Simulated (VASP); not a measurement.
All values below come from RPBE GGA, VASP's PBE PAW potentials (set 64) (plane waves; VASP).

The input files of a VASP run:

POSCAR:
```
TlBr
1.0
  3.9900000000   0.0000000000   0.0000000000
  0.0000000000   3.9900000000   0.0000000000
  0.0000000000   0.0000000000   3.9900000000
Tl Br
1 1
Cart
  0.0000000000   0.0000000000   0.0000000000
  1.9950000000   1.9950000000   1.9950000000
```

File KPOINTS:
```
Automatic mesh
0
Gamma
6 6 6
0 0 0
```

**INCAR**
```
SYSTEM  =  TlBr
PREC  =  Accurate; ENCUT  =  520; LREAL  =  .False.
LASPH  =  .True.
EDIFF  =  1E-6; NELM  =  100; ALGO  =  Normal
LMAXMIX  =  4
ISMEAR  =  0; SIGMA  =  0.05
GGA  =  RP
IBRION  =  2; NSW  =  60; ISIF  =  3
EDIFFG  =  -0.01
LWAVE  =  .False.; LCHARG  =  .False.
```

POTCAR, in this order: Tl_d Br (PBE.64 set). Program: vasp_std.

Energy and stress use the plane-wave basis of the starting cell. Unless said otherwise, spin-orbit coupling is left out, though it shifts the bands of the heavy elements here.

Question: Predict the energy per atom (σ→0), volume per atom, band gap (on the k-mesh).

Answer: 
```
Item                               Value
------------------------  --------------
energy per atom (σ→0)     -2.515 eV/atom
band gap (on the k-mesh)         2.39 eV
volume per atom            37.08 Å³/atom
```

**OSZICAR**
```
...
       N       E                     dE             d eps       ncg     rms          rms(c)
DAV:   1    -0.503904161532E+01   -0.86730E-02   -0.16630E-01   560   0.334E+00    0.529E-01
DAV:   2    -0.503162813770E+01    0.74135E-02   -0.14860E-02   560   0.918E-01    0.169E-01
DAV:   3    -0.503051217264E+01    0.11160E-02   -0.41311E-03   560   0.497E-01    0.119E-01
DAV:   4    -0.503050333879E+01    0.88338E-05   -0.10682E-04   566   0.727E-02    0.102E-02
DAV:   5    -0.503050092832E+01    0.24105E-05   -0.23711E-05   590   0.351E-02    0.736E-03
DAV:   6    -0.503050079286E+01    0.13546E-06   -0.12486E-06   450   0.891E-03
   5 F= -.50305008E+01 E0= -.50305008E+01  d E =-.840268E-01
```

The compound is TlBr in the CsCl type structure. This run relaxes it. Symmetry was kept, so distortions that lower it aren't found.
